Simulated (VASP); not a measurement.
Band gaps of ZnCl2 (space group I-42d) from VASP (PAW), without and with spin-orbit coupling. Semilocal levels are at their own relaxed cell, hybrids and mBJ at PBE's; 0.00 means no gap at that level.

The cell of the PBEsol run:

```cif
data_Cl8Zn4
_chemical_formula_sum 'Zn4 Cl8'
_space_group_name_H-M_alt 'I-42d'
_space_group_IT_number 122
_space_group_name_Hall 'I -4 2bw'
_cell_length_a 5.57673
_cell_length_b 5.57673
_cell_length_c 9.85907
_cell_angle_alpha 90.000
_cell_angle_beta 90.000
_cell_angle_gamma 90.000
loop_
_atom_site_label
_atom_site_type_symbol
_atom_site_symmetry_multiplicity
_atom_site_Wyckoff_symbol
_atom_site_fract_x
_atom_site_fract_y
_atom_site_fract_z
_atom_site_occupancy
Zn1 Zn 4 a 0.00000 0.00000 0.00000 1
Cl1 Cl 8 d 0.25000 0.26779 0.37500 1
```
(The calculation used a cell of 6 atoms; values per cell refer to that cell.)

```json
[
 {"level": "PBEsol", "gap without SOC (eV)": "4.04", "gap with SOC (eV)": "[?]", "shift (eV)": "[?]"}
]
```

Problem. What belongs in the gaps?

Solution. 
- PBEsol, gap with SOC (eV): 4.03
- PBEsol, shift (eV): -0.01

Only levels that ran to the end are used. Left out are those held back, those with too coarse a band path, GW runs whose mesh misses a band edge, hybrids' fits of cells that aren't cubic and levels without matching references; a question may draw on a part of the rest.

The structure comes from a computed database's ZnCl2 entry (I-42d); how it stands against other phases isn't given here. It was relaxed first. Symmetry was kept, so distortions that lower it aren't found.
